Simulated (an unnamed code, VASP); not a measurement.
# GeF2 in two plane-wave programs, part 2 of 3

One calculation is typed for both programs; each brings its own data sets. How far apart do they land? The cell is taken from a series of runs on this material, whose earlier steps may have relaxed, scaled, displaced or heated it; both programs get it as it stands.

VASP 6.6.1 and the unnamed code.

So far: Set-up; the unnamed code: zone-centre phonons, PBE, pair 1.

## Step 3: VASP: zone-centre phonons, PBE, pair 1

Level of this step: PBE; plane waves and PAW (Ge_d, F) (VASP).

The same cell, functional and mesh now go to VASP, with its own data sets.

Lines of VASP's logs that name or quote its potential files are left out.

Input file INCAR:

```
SYSTEM = GeF2
PREC = Accurate
ENCUT = 600
EDIFF = 1E-08
NELM = 120
ISMEAR = 0
SIGMA = 0.01
LREAL = .FALSE.
ALGO = Normal
GGA = PE
NBANDS = 20
LORBIT = 11
LWAVE = .FALSE.
LCHARG = .FALSE.
ISIF = 2
IBRION = 8
LASPH = .TRUE.
GGA_COMPAT = .FALSE.
EFERMI = MIDGAP
NELMDL = -8
KPAR = 2
```

Input file POSCAR:

```
GeF2
1.0
    3.5213176752      0.0000000000      0.0000000000
   -1.7606588376      3.1117862873      0.0000000000
    0.0000000000      0.0000000000     27.6000000000
Ge F
1 2
Direct
    0.0000000000      0.0000000000      0.3623188406
    0.3325787530      0.6651575059      0.3986235796
    0.6674212471      0.3348424941      0.3260141016
```

Input file KPOINTS:

```
Automatic mesh
0
Gamma
9 9 1
0 0 0
```

The projector-augmented-wave data sets are Ge_d and F (PBE family, release 64).

Started as:

```
$ mpirun -np 2 vasp_std
```

Numbers of over 12 decimals in the logs are rounded to 6 here.

What it wrote:

```text
[banner, memory and clock lines left out]
running    2 mpi-ranks, on    1 nodes
 distrk:  each k-point on    1 cores,    2 groups
 distr:  one band on    1 cores,    1 groups

 POSCAR found type information on POSCAR GeF
 POSCAR found :  2 types and       3 ions
 LDA part: xc-table for (Slater+PW92), standard interpolation
 POSCAR, INCAR and KPOINTS ok, starting setup
 FFT: planning ... GRIDC
 FFT: planning ... GRID_SOFT
 FFT: planning ... GRID
 WAVECAR not read
 entering main loop
       N       E                     dE             d eps       ncg     rms          rms(c)
DAV:   1     0.285269119505E+03    0.28527E+03   -0.12932E+04  1068   0.143E+03
DAV:   2     0.332216805326E+02   -0.25205E+03   -0.24342E+03  1404   0.322E+02
DAV:   3    -0.141214356618E+02   -0.47343E+02   -0.46778E+02  1364   0.156E+02
DAV:   4    -0.154425567099E+02   -0.13211E+01   -0.13176E+01  1328   0.335E+01
DAV:   5    -0.154674322983E+02   -0.24876E-01   -0.24796E-01  1172   0.425E+00
DAV:   6    -0.154682977810E+02   -0.86548E-03   -0.86547E-03  1464   0.771E-01
DAV:   7    -0.154683067306E+02   -0.89496E-05   -0.89495E-05  1264   0.636E-02
DAV:   8    -0.154683072478E+02   -0.51723E-06   -0.51733E-06  1500   0.159E-02    0.766E+00
DAV:   9    -0.137525891011E+02    0.17157E+01   -0.96439E+00  1392   0.323E+01    0.280E+00
DAV:  10    -0.137342699526E+02    0.18319E-01   -0.39576E-01  1080   0.431E+00    0.162E+00
DAV:  11    -0.137212958476E+02    0.12974E-01   -0.10031E-01  1088   0.331E+00    0.310E-01
DAV:  12    -0.137211734275E+02    0.12242E-03   -0.14750E-02  1324   0.127E+00    0.101E-01
DAV:  13    -0.137220671159E+02   -0.89369E-03   -0.13176E-03  1040   0.361E-01    0.322E-02
DAV:  14    -0.137221362662E+02   -0.69150E-04   -0.10723E-04  1260   0.110E-01    0.992E-03
[...]
DAV:  18    -0.137222333878E+02   -0.17169E-04   -0.41257E-07  1204   0.387E-03    0.632E-04
DAV:  19    -0.137222415910E+02   -0.82032E-05   -0.35065E-07  1232   0.384E-03    0.201E-04
DAV:  20    -0.137222429251E+02   -0.13342E-05   -0.15203E-08  1152   0.744E-04    0.177E-04
DAV:  21    -0.137222444554E+02   -0.15303E-05   -0.28856E-08  1060   0.117E-03    0.778E-05
DAV:  22    -0.137222450095E+02   -0.55404E-06   -0.49834E-09  1124   0.699E-04    0.377E-05
DAV:  23    -0.137222454368E+02   -0.42731E-06   -0.68023E-09   884   0.312E-04    0.313E-05
DAV:  24    -0.137222454789E+02   -0.42101E-07   -0.23127E-10  1060   0.357E-04    0.835E-06
DAV:  25    -0.137222454861E+02   -0.72264E-08    0.11163E-10   808   0.890E-05
   1 F= -.13722245E+02 E0= -.13722245E+02  d E =0.000000E+00
 Linear response reoptimize wavefunctions to high precision
DAV:   1    -0.137222454981E+02   -0.11957E-07    0.11856E-10   960   0.518E-05
DAV:   2    -0.137222454980E+02    0.20009E-10    0.14690E-10   796   0.176E-05
 Linear response DOF=           6
 Linear response progress:
  Degree of freedom:   1/  6
       N       E                     dE             d eps       ncg     rms          rms(c)
RMM:   1    -0.186032473851E+00   -0.18603E+00    0.24032E+00  1208   0.315E+01
RMM:   2    -0.190518847620E+00   -0.44864E-02   -0.96143E-03  1822   0.780E-01    0.814E-02
RMM:   3    -0.190068963540E+00    0.44988E-03   -0.94220E-04  1911   0.250E-01    0.433E-02
RMM:   4    -0.189503611613E+00    0.56535E-03   -0.20496E-04  1994   0.132E-01    0.797E-03
RMM:   5    -0.189480448289E+00    0.23163E-04   -0.35022E-05  2102   0.533E-02    0.332E-03
RMM:   6    -0.189469016416E+00    0.11432E-04   -0.80551E-06  2080   0.264E-02    0.650E-04
RMM:   7    -0.189470694197E+00   -0.16778E-05   -0.32276E-06  2129   0.139E-02    0.394E-04
RMM:   8    -0.189471819199E+00   -0.11250E-05   -0.14268E-06  2136   0.797E-03    0.293E-04
RMM:   9    -0.189479758234E+00   -0.79390E-05   -0.21832E-07  2128   0.480E-03    0.238E-04
RMM:  10    -0.189476452261E+00    0.33060E-05   -0.27785E-07  2127   0.311E-03    0.112E-04
RMM:  11    -0.189476854714E+00   -0.40245E-06   -0.47797E-07  2203   0.202E-03    0.122E-04
RMM:  12    -0.189476652174E+00    0.20254E-06   -0.63125E-07  2182   0.139E-03    0.173E-04
RMM:  13    -0.189478314153E+00   -0.16620E-05   -0.34625E-07  2186   0.102E-03    0.506E-05
RMM:  14    -0.189478892380E+00   -0.57823E-06   -0.42573E-07  2277   0.699E-04    0.149E-05
RMM:  15    -0.189478924879E+00   -0.32499E-07   -0.85538E-07  2241   0.486E-04    0.226E-05
RMM:  16    -0.189479070432E+00   -0.14555E-06   -0.89891E-07  2197   0.355E-04    0.168E-05
RMM:  17    -0.189479273643E+00   -0.20321E-06   -0.67351E-07  2246   0.264E-04    0.553E-06
RMM:  18    -0.189479297536E+00   -0.23893E-07   -0.51287E-07  2228   0.189E-04    0.775E-06
RMM:  19    -0.189479358487E+00   -0.60951E-07   -0.40612E-07  2213   0.141E-04    0.547E-06
[...]
RMM:  21    -0.189479419410E+00   -0.18669E-07   -0.23718E-07  2175   0.770E-05    0.446E-06
RMM:  22    -0.189479393488E+00    0.25922E-07   -0.22540E-07  2015   0.581E-05    0.836E-06
RMM:  23    -0.189479405677E+00   -0.12188E-07   -0.20378E-07  1794   0.434E-05    0.828E-06
RMM:  24    -0.189479393879E+00    0.11798E-07   -0.15254E-07  1753   0.333E-05    0.101E-05
RMM:  25    -0.189479407774E+00   -0.13895E-07   -0.11814E-07  1797   0.255E-05    0.938E-06
 first order change of Fermi-energy  -0.49097E-04
 force on displaced ion       1 direction 1 :   2.042   0.000   0.000
[...]
RMM:   3    -0.215259359467E+00    0.15123E-03   -0.95524E-04  2020   0.322E-01    0.777E-02
RMM:   4    -0.215225662676E+00    0.33697E-04   -0.27851E-04  2057   0.136E-01    0.425E-02
RMM:   5    -0.215105166952E+00    0.12050E-03   -0.25987E-04  2094   0.109E-01    0.127E-02
RMM:   6    -0.215200035959E+00   -0.94869E-04   -0.21630E-05  2182   0.321E-02    0.575E-03
RMM:   7    -0.215268821863E+00   -0.68786E-04   -0.46596E-06  2077   0.129E-02    0.220E-03
RMM:   8    -0.215296446510E+00   -0.27625E-04   -0.48111E-06  2078   0.912E-03    0.135E-03
RMM:   9    -0.215310040525E+00   -0.13594E-04   -0.33684E-06  2043   0.682E-03    0.837E-04
RMM:  10    -0.215312134343E+00   -0.20938E-05   -0.13832E-06  2158   0.365E-03    0.422E-04
RMM:  11    -0.215309756774E+00    0.23776E-05    0.51066E-08  2084   0.198E-03    0.152E-04
RMM:  12    -0.215309332474E+00    0.42430E-06    0.61286E-07  2109   0.916E-04    0.111E-04
RMM:  13    -0.215309894175E+00   -0.56170E-06    0.12892E-06  2124   0.702E-04    0.583E-05
RMM:  14    -0.215310235606E+00   -0.34143E-06    0.52644E-07  2140   0.302E-04    0.347E-05
RMM:  15    -0.215310229260E+00    0.63456E-08    0.29305E-07  2127   0.149E-04    0.141E-05
RMM:  16    -0.215310150189E+00    0.79072E-07   -0.59912E-10  2096   0.129E-04    0.573E-06
RMM:  17    -0.215310140074E+00    0.10114E-07   -0.16887E-08  2136   0.556E-05    0.310E-06
RMM:  18    -0.215310140125E+00   -0.50023E-10    0.28463E-08  2066   0.606E-05    0.119E-06
 first order change of Fermi-energy  -0.50837E-03
 force on displaced ion       1 direction 3 :  -0.000   0.215  -7.665
 Linear response progress:
  Degree of freedom:   4/  6
       N       E                     dE             d eps       ncg     rms          rms(c)
RMM:   1    -0.534365089271E+00   -0.53437E+00    0.69110E-01  3524   0.447E+00
RMM:   2    -0.529431256249E+00    0.49338E-02   -0.99878E-03  2901   0.736E-01    0.903E-02
RMM:   3    -0.530593959917E+00   -0.11627E-02   -0.54912E-04  2879   0.175E-01    0.493E-02
RMM:   4    -0.531896763485E+00   -0.13028E-02   -0.18307E-04  2828   0.100E-01    0.102E-02
RMM:   5    -0.532047752951E+00   -0.15099E-03   -0.18368E-05  3168   0.309E-02    0.393E-03
RMM:   6    -0.531959517718E+00    0.88235E-04   -0.22201E-06  3092   0.116E-02    0.795E-04
RMM:   7    -0.531974884631E+00   -0.15367E-04   -0.29954E-07  3128   0.430E-03    0.292E-04
RMM:   8    -0.531978771494E+00   -0.38869E-05   -0.10069E-07  3263   0.206E-03    0.495E-05
RMM:   9    -0.531978564285E+00    0.20721E-06   -0.44693E-09  3245   0.707E-04    0.304E-05
RMM:  10    -0.531978263086E+00    0.30120E-06   -0.55123E-09  3341   0.314E-04    0.108E-05
RMM:  11    -0.531978369590E+00   -0.10650E-06   -0.12901E-09  3278   0.155E-04    0.517E-06
RMM:  12    -0.531978356750E+00    0.12839E-07   -0.96749E-09  3370   0.844E-05    0.344E-06
RMM:  13    -0.531978356343E+00    0.40755E-09   -0.77959E-10  3003   0.384E-05    0.413E-06
 first order change of Fermi-energy   0.11219E-03
 force on displaced ion       2 direction 1 :  -1.147   0.014  -0.002
 Linear response progress:
  Degree of freedom:   5/  6
       N       E                     dE             d eps       ncg     rms          rms(c)
RMM:   1    -0.534883415646E+00   -0.53488E+00    0.68798E-01  2147   0.446E+00
RMM:   2    -0.529772001285E+00    0.51114E-02   -0.98157E-03  1758   0.743E-01    0.903E-02
RMM:   3    -0.530921733618E+00   -0.11497E-02   -0.52586E-04  1762   0.176E-01    0.492E-02
RMM:   4    -0.532210817525E+00   -0.12891E-02   -0.18427E-04  1746   0.100E-01    0.104E-02
RMM:   5    -0.532354853117E+00   -0.14404E-03   -0.18690E-05  2005   0.310E-02    0.464E-03
RMM:   6    -0.532309470649E+00    0.45382E-04   -0.17432E-06  1930   0.107E-02    0.126E-03
RMM:   7    -0.532283286408E+00    0.26184E-04   -0.35258E-07  1962   0.483E-03    0.505E-04
RMM:   8    -0.532297385278E+00   -0.14099E-04   -0.10404E-07  1839   0.235E-03    0.107E-04
RMM:   9    -0.532295969568E+00    0.14157E-05   -0.69802E-09  2000   0.861E-04    0.391E-05
RMM:  10    -0.532295419868E+00    0.54970E-06   -0.32979E-09  2006   0.349E-04    0.150E-05
RMM:  11    -0.532295547707E+00   -0.12784E-06    0.88764E-10  1908   0.195E-04    0.776E-06
RMM:  12    -0.532295564938E+00   -0.17231E-07    0.62763E-10  2008   0.105E-04    0.468E-06
RMM:  13    -0.532295481933E+00    0.83006E-07    0.42550E-09  2087   0.791E-05    0.557E-06
RMM:  14    -0.532295539721E+00   -0.57788E-07    0.65924E-09  2039   0.391E-05    0.137E-06
RMM:  15    -0.532295543309E+00   -0.35879E-08    0.10211E-08  2004   0.206E-05    0.998E-07
 first order change of Fermi-energy   0.62833E-01
 force on displaced ion       2 direction 2 :  -0.000  -0.974   0.096
 Linear response progress:
  Degree of freedom:   6/  6
       N       E                     dE             d eps       ncg     rms          rms(c)
RMM:   1    -0.567543159774E+00   -0.56754E+00    0.58860E-01  2083   0.434E+00
RMM:   2    -0.561364164808E+00    0.61790E-02   -0.10954E-02  1876   0.747E-01    0.827E-02
RMM:   3    -0.562306124878E+00   -0.94196E-03   -0.52594E-04  1810   0.143E-01    0.513E-02
RMM:   4    -0.562949688738E+00   -0.64356E-03   -0.17878E-04  1946   0.850E-02    0.205E-02
RMM:   5    -0.563340344191E+00   -0.39066E-03   -0.49460E-05  1934   0.403E-02    0.801E-03
RMM:   6    -0.563306482282E+00    0.33862E-04   -0.74068E-06  1835   0.170E-02    0.314E-03
RMM:   7    -0.563242420086E+00    0.64062E-04   -0.18991E-06  2038   0.805E-03    0.162E-03
RMM:   8    -0.563208508564E+00    0.33912E-04   -0.21742E-06  1886   0.616E-03    0.974E-04
RMM:   9    -0.563200319289E+00    0.81893E-05   -0.60945E-07  1938   0.288E-03    0.517E-04
RMM:  10    -0.563196543351E+00    0.37759E-05   -0.58456E-07  1996   0.246E-03    0.321E-04
RMM:  11    -0.563189680294E+00    0.68631E-05   -0.30431E-07  2025   0.158E-03    0.169E-04
RMM:  12    -0.563186789518E+00    0.28908E-05   -0.12430E-07  2144   0.938E-04    0.131E-04
RMM:  13    -0.563186777186E+00    0.12332E-07   -0.60138E-08  2107   0.565E-04    0.529E-05
RMM:  14    -0.563186610550E+00    0.16664E-06    0.75159E-08  2117   0.207E-04    0.293E-05
RMM:  15    -0.563185862248E+00    0.74830E-06   -0.21168E-08  2113   0.249E-04    0.149E-05
RMM:  16    -0.563185894565E+00   -0.32316E-07   -0.58678E-09  2102   0.701E-05    0.103E-05
RMM:  17    -0.563185892856E+00    0.17084E-08    0.33626E-09  2117   0.103E-04    0.383E-06
 first order change of Fermi-energy  -0.21203E+01
 force on displaced ion       2 direction 3 :   0.000   0.103  -4.360
 Linear response finished
```

Parts of OUTCAR (step 3):

```text
ion  position               nearest neighbor table
   1  0.000  0.000  0.362-   3 2.28   2 2.28   3 2.28   2 2.28   3 2.30   2 2.30
   2  0.333  0.665  0.399-   1 2.28   1 2.28   1 2.30
   3  0.667  0.335  0.326-   1 2.28   1 2.28   1 2.30

  LATTYP: Found a base centered orthorhombic cell.
 ALAT       =     3.5213176752
 B/A-ratio  =     1.7673987833
 C/A-ratio  =     7.8379750269

 Subroutine GETGRP returns: Found  4 space group operations
 (whereof  2 operations were pure point group operations)

The static configuration has the point symmetry C_1h.
 The point group associated with its full space group is C_2h.

 Found     25 irreducible k-points:

   k-points           NKPTS =     25   k-points in BZ     NKDIM =     25   number of bands    NBANDS=     20

   dimension x,y,z NGX =    28 NGY =   30 NGZ =  224
   dimension x,y,z NGXF=    56 NGYF=   60 NGZF=  448

   ENCUT  =  600.0 eV  44.10 Ry    6.64 a.u.   7.03  7.14 55.12*2*pi/ulx,y,z

   NELECT =      28.0000    total number of electrons

 k-points in reciprocal lattice and weights: Automatic mesh
   0.00000000  0.00000000  0.00000000       0.012
   0.11111111  0.00000000  0.00000000       0.049
   0.22222222 -0.00000000  0.00000000       0.049
   0.33333333  0.00000000  0.00000000       0.049
   0.44444444 -0.00000000  0.00000000       0.049
   0.00000000  0.11111111  0.00000000       0.025
   0.11111111  0.11111111  0.00000000       0.049
   0.22222222  0.11111111  0.00000000       0.049
   0.33333333  0.11111111  0.00000000       0.049
[...]
0.00000000  0.44444444  0.00000000       0.025
   0.11111111  0.44444444  0.00000000       0.025

 average (electrostatic) potential at core
       1 -84.2125       2 -84.0415       3 -84.0415

  Total        0.4655566      0.1537971     -0.0870120      0.0000000     -0.0039985      0.0000000
  in kB        2.4663747      0.8147691     -0.4609624      0.0000000     -0.0211829      0.0000000
  external PRESSURE =       0.9400605 kB  Pullay stress =       0.0000000 kB

  energy-cutoff  :      600.00
  volume of cell :      302.43
      direct lattice vectors                 reciprocal lattice vectors
     3.521317675  0.000000000  0.000000000     0.283984602  0.160679415  0.000000000
    -1.760658838  3.111786287  0.000000000     0.000000000  0.321358830  0.000000000
     0.000000000  0.000000000 27.600000000     0.000000000  0.000000000  0.036231884

 POSITION                                       TOTAL-FORCE (eV/Angst)
 -----------------------------------------------------------------------------------
      0.00000      0.00000     10.00000        -0.000000      0.000000      0.000000
      0.00000      2.06983     11.00201        -0.000000     -0.002167      0.008101
      1.76066      1.04196      8.99799         0.000000      0.002167     -0.008101
 -----------------------------------------------------------------------------------
    total drift:                               -0.000003     -0.000001      0.000311

 Eigenvectors and eigenvalues of the dynamical matrix
 ----------------------------------------------------

   1 f  =    8.698389 THz    54.653589 2PiTHz  290.147021 cm-1    35.973630 meV
             X         Y         Z           dx          dy          dz
      0.000000  0.000000 10.000000     0.000000    0.012995   -0.583973
      0.000000  2.069828 11.002011    -0.000000   -0.012495    0.573801
      1.760659  1.041958  8.997989     0.000000   -0.012495    0.573801

   2 f  =    7.900641 THz    49.641192 2PiTHz  263.537020 cm-1    32.674411 meV
             X         Y         Z           dx          dy          dz
      0.000000  0.000000 10.000000     0.000000    0.000000   -0.000000
      0.000000  2.069828 11.002011    -0.000000   -0.035364    0.706222
      1.760659  1.041958  8.997989     0.000000    0.035364   -0.706222

   3 f  =    6.521616 THz    40.976519 2PiTHz  217.537678 cm-1    26.971222 meV
             X         Y         Z           dx          dy          dz
      0.000000  0.000000 10.000000    -0.000000   -0.000000    0.000000
      0.000000  2.069828 11.002011    -0.707107    0.000000   -0.000000
      1.760659  1.041958  8.997989     0.707107   -0.000000    0.000000

   4 f  =    6.264432 THz    39.360585 2PiTHz  208.958951 cm-1    25.907596 meV
             X         Y         Z           dx          dy          dz
      0.000000  0.000000 10.000000    -0.000000   -0.000000    0.000000
      0.000000  2.069828 11.002011    -0.000000   -0.706222   -0.035364
      1.760659  1.041958  8.997989     0.000000    0.706222    0.035364

   5 f  =    0.041645 THz     0.261661 2PiTHz    1.389117 cm-1     0.172229 meV
             X         Y         Z           dx          dy          dz
      0.000000  0.000000 10.000000    -0.000000    0.813513    0.056681
      0.000000  2.069828 11.002011    -0.000000    0.408263    0.028521
      1.760659  1.041958  8.997989    -0.000000    0.408263    0.028521

   6 f  =    0.008500 THz     0.053410 2PiTHz    0.283546 cm-1     0.035155 meV
             X         Y         Z           dx          dy          dz
      0.000000  0.000000 10.000000     0.809113    0.000000    0.000000
      0.000000  2.069828 11.002011     0.415534    0.000000    0.000000
      1.760659  1.041958  8.997989     0.415534    0.000000    0.000000

   7 f/i=    0.021210 THz     0.133266 2PiTHz    0.707486 cm-1     0.087717 meV
             X         Y         Z           dx          dy          dz
      0.000000  0.000000 10.000000    -0.000000   -0.056208    0.809702
      0.000000  2.069828 11.002011    -0.000000   -0.028991    0.412033
      1.760659  1.041958  8.997989    -0.000000   -0.028991    0.412033

   8 f/i=    4.461129 THz    28.030097 2PiTHz  148.807230 cm-1    18.449737 meV
             X         Y         Z           dx          dy          dz
      0.000000  0.000000 10.000000    -0.587653   -0.000000   -0.000000
      0.000000  2.069828 11.002011     0.572129    0.000000   -0.000000
      1.760659  1.041958  8.997989     0.572129    0.000000   -0.000000

   9 f/i=    4.631656 THz    29.101553 2PiTHz  154.495417 cm-1    19.154982 meV
             X         Y         Z           dx          dy          dz
      0.000000  0.000000 10.000000    -0.000000    0.578679    0.012080
      0.000000  2.069828 11.002011     0.000000   -0.576476   -0.012959
      1.760659  1.041958  8.997989     0.000000   -0.576476   -0.012959

 ELASTIC MODULI CONTR FROM IONIC RELAXATION (kBar)
 Direction    XX          YY          ZZ          XY          YZ          ZX
 --------------------------------------------------------------------------------
 XX         -87.7932    -79.8460    -64.8094     -0.0000     10.7865      0.0000
 YY         -79.8460    -80.7163    -63.1096     -0.0000     -3.9756      0.0000
 ZZ         -64.8094    -63.1096    -49.9867     -0.0000      0.8691      0.0000
 XY          -0.0000     -0.0000     -0.0000     -1.4401     -0.0000      8.1947
 YZ          10.7865     -3.9756      0.8691     -0.0000    -24.7931      0.0000
 ZX           0.0000      0.0000      0.0000      8.1947      0.0000    -46.6313
 --------------------------------------------------------------------------------
```

## Step 4: Differences

Known differences besides the potentials themselves: fixed occupations in the unnamed code, narrow Gaussian smearing in VASP; the unnamed code cuts the interaction across the vacuum, VASP repeats the sheet without a dipole correction; the cutoff is 420 eV in the unnamed code and 600 eV in VASP. Total energies have different zeros and are not compared.

Compared:

```
                                              quantity  unnamed   VASP  difference
optical mode 1 (imaginary, printed as negative) (cm⁻¹)  -160.4  -154.5        -6.0
optical mode 2 (imaginary, printed as negative) (cm⁻¹)  -155.6  -148.8        -6.8
                                 optical mode 3 (cm⁻¹)   208.5   209.0     -0.22 %
                                 optical mode 4 (cm⁻¹)   215.5   217.5     -0.93 %
                                 optical mode 5 (cm⁻¹)   261.7   263.5     -0.69 %
                                 optical mode 6 (cm⁻¹)   293.9   290.1     +1.31 %
```

Modes are paired by rising frequency, not by their patterns, so a pair may set unlike modes beside each other; they are those without the splitting of longitudinal modes. Where the cell holds vacuum, a pressure given here is an average over it and none of the material.

[end of part 2 of 3]

[Lines on the potential files, build, host, timing and source positions are cut from VASP's logs without a mark.]

[Logs are printed without paths, hosts, clocks, repeated set-up lines and the standing remarks that a program may print on its own settings, such as how far it seeks lower states.]

[Hosts, paths, dates, database ids (printed as entryN), source tags and the programs' standing remarks are cut or masked in the printed files.]

[VASP runs that did not converge can be left out without a line of their own.]
